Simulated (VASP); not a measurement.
Set up this calculation in VASP 6.6.1, as the native input.

| Quantity | Value |
| --- | --- |
| Task | single point |
| Functional | r2SCAN |
| Potentials or basis | VASP PAW PBE potentials, release 64 (O, Se, Cr_pv) |
| Cutoff | 520 eV |
| k mesh | 5 × 5 × 5 |
| Occupations | gaussian, width 0.0115 eV |
| Spin | no spin polarisation |
| Dipole correction | no |
| Further INCAR settings | ALGO = Normal; EDIFF = 1e-07; NBANDS = 53 |

The system is Cr2Se2O.

```xyz
10
Lattice="5.0525 3.1276 0.0000 5.0525 -3.1276 0.0000 0.0000 0.0000 -5.5233" Properties=species:S:1:pos:R:3 pbc="T T T"
O     5.0525   -1.7971   -4.2530
O     5.0525    1.7971   -1.4913
Se    1.7866    0.9452   -3.9685
Se    8.3185   -0.9452   -1.2068
Se    8.3185    0.9452   -3.9685
Se    1.7866   -0.9452   -1.2068
Cr    2.2130    0.7688   -2.0619
Cr    7.8921   -0.7688   -4.8235
Cr    7.8921    0.7688   -2.0619
Cr    2.2130   -0.7688   -4.8235
```

The cell was built by a generator and needn't be a form met in nature.

These files were run (other wordings do the same):

POSCAR

```
Cr2Se2O
1.0
    5.0525392100      3.1276046200      0.0000000000
    5.0525392100     -3.1276046200      0.0000000000
    0.0000000000      0.0000000000     -5.5233231100
O Se Cr
2 4 4
Direct
    0.2127000000      0.7873000000      0.7700000000
    0.7873000000      0.2127000000      0.2700000000
    0.3279000000      0.0257000000      0.7185000000
    0.6721000000      0.9743000000      0.2185000000
    0.9743000000      0.6721000000      0.7185000000
    0.0257000000      0.3279000000      0.2185000000
    0.3419000000      0.0961000000      0.3733000000
    0.6581000000      0.9039000000      0.8733000000
    0.9039000000      0.6581000000      0.3733000000
    0.0961000000      0.3419000000      0.8733000000
```

INCAR.step1

```
PREC = Accurate ; ENCUT = 520
ISMEAR = 0 ; SIGMA = 0.0115
LREAL = False ; LASPH = True
NELM = 100 ; NBANDS = 53
GGA = PE ; ALGO = Normal
EDIFF = 1E-4 ; LWAVE = True
LCHARG = False
```

INCAR.step2

```
PREC = Accurate ; ENCUT = 520
EDIFF = 1E-7 ; ISMEAR = 0
SIGMA = 0.0115 ; LREAL = False
LASPH = True ; NELM = 100
ALGO = Normal ; ISIF = 2
LWAVE = False ; LCHARG = False
METAGGA = R2SCAN ; LMIXTAU = True
NBANDS = 53 ; ISTART = 1
```

KPOINTS

```
regular mesh
0
Gamma
  5 5 5
```

Potentials or basis: VASP PAW PBE potentials, release 64 (O, Se, Cr_pv).

Launch:

```bash
$ cat potpaw_PBE.64/O/POTCAR potpaw_PBE.64/Se/POTCAR potpaw_PBE.64/Cr_pv/POTCAR > POTCAR
$ cp INCAR.step1 INCAR
$ mpirun -np 1 vasp_std > vasp.out
$ cp INCAR.step2 INCAR
$ mpirun -np 1 vasp_std > vasp.out
```

Results of the run:

```json
{
 "Pressure": "59.3 GPa",
 "Largest force": "7.212 eV/Å",
 "Band gap on the k mesh": "none (metal or under the smearing width)"
}
```

Caveat: the pressure on the cell as given is tens of GPa; the PAW data sets were made with another functional, which shifts forces and pressure a little; the run has no spin polarisation; semilocal functionals often make such compounds metallic where correlation or magnetic order opens a gap, which also shifts bond lengths.

Run time: 8.5 min on 1 thread of Intel(R) Xeon(R) 6975P-C (Granite Rapids), on a shared host, peak memory 0.46 GiB.
